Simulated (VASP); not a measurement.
Zr2ZnN2:

```xyz
5
Lattice="3.7389 0.0000 0.0000 -1.8694 3.2380 0.0000 0.0000 0.0000 6.3012" Properties=species:S:1:pos:R:3 pbc="T T T"
Zr    0.0000    2.1586    1.6383
Zr    1.8694    1.0793    4.6629
Zn    0.0000    0.0000    0.0000
N     0.0000    2.1586    3.9068
N     1.8694    1.0793    2.3945
```

The cell was built by a generator and needn't be a form met in nature.

| Item | Value |
| --- | --- |
| Program | VASP 6.6.1 |
| Task | relaxation of cell and atoms |
| Functional | PBE |
| Potentials or basis | VASP PAW PBE potentials, release 64 (Zr_sv, Zn, N) |
| Cutoff | 520 eV |
| k mesh | 4 × 4 × 2 |
| Occupations | gaussian, width 0.15 eV |
| Spin | no spin polarisation |

At the start: pressure -5.1 GPa; volume 15.26 Å³/atom.

Task: Where does the relaxation end?

Result: Over 16 steps the energy falls by 507.9 meV/atom and the volume is 16.58 Å³/atom (+8.7 %); space group P-3m1 (No. 164, to 0.05 Å).

Step by step:
```tsv
step	energy change (eV)	largest force (eV/Å)	pressure (GPa)	volume (Å³)
1	0.0000	4.7638	-5.13	76.28
2	-1.6527	1.0745	12.76	71.00
3	-1.6582	0.5645	14.62	70.64
4	-2.0917	0.6844	-3.77	81.94
5	-2.1163	0.5924	0.08	79.29
6	-2.1163	0.5997	-0.27	79.64
7	-2.2856	0.8361	-0.32	80.48
8	-2.3837	0.8777	3.00	82.25
9	-2.4496	0.9208	0.99	81.55
10	-2.4550	0.8942	1.32	81.70
11	-2.5015	0.5772	-3.26	84.44
12	-2.5084	0.3675	-2.03	83.74
13	-2.5290	0.2424	1.95	81.81
14	-2.5368	0.1313	0.31	82.44
15	-2.5368	0.1265	0.46	82.42
16	-2.5397	0.0732	-0.18	82.92
```

Final structure:
```
Zr Zn N
1.0
     3.60237    0.00000    0.00000
    -1.80119    3.11975    0.00000
     0.00000    0.00000    7.37785
Zr Zn N
2 1 2
Direct
  0.33333 0.66667 0.32493
  0.66667 0.33333 0.67507
  0.00000 0.00000 0.00000
  0.33333 0.66667 0.62297
  0.66667 0.33333 0.37703
```

Caveat: the k mesh is coarse (spacing up to 0.50 Å⁻¹), so the values aren't converged; the relaxation stopped at a loose force limit of 0.08 eV/Å, so its end isn't a converged minimum.

Time and hardware: the PBE cell relaxation behind this (5 atoms in its input) took 2.2 min on one MPI rank of AMD EPYC 9R14 (Zen 4). Command: `mpirun -np 1 vasp_std > vasp.out`. The host was shared, so the time is rough.
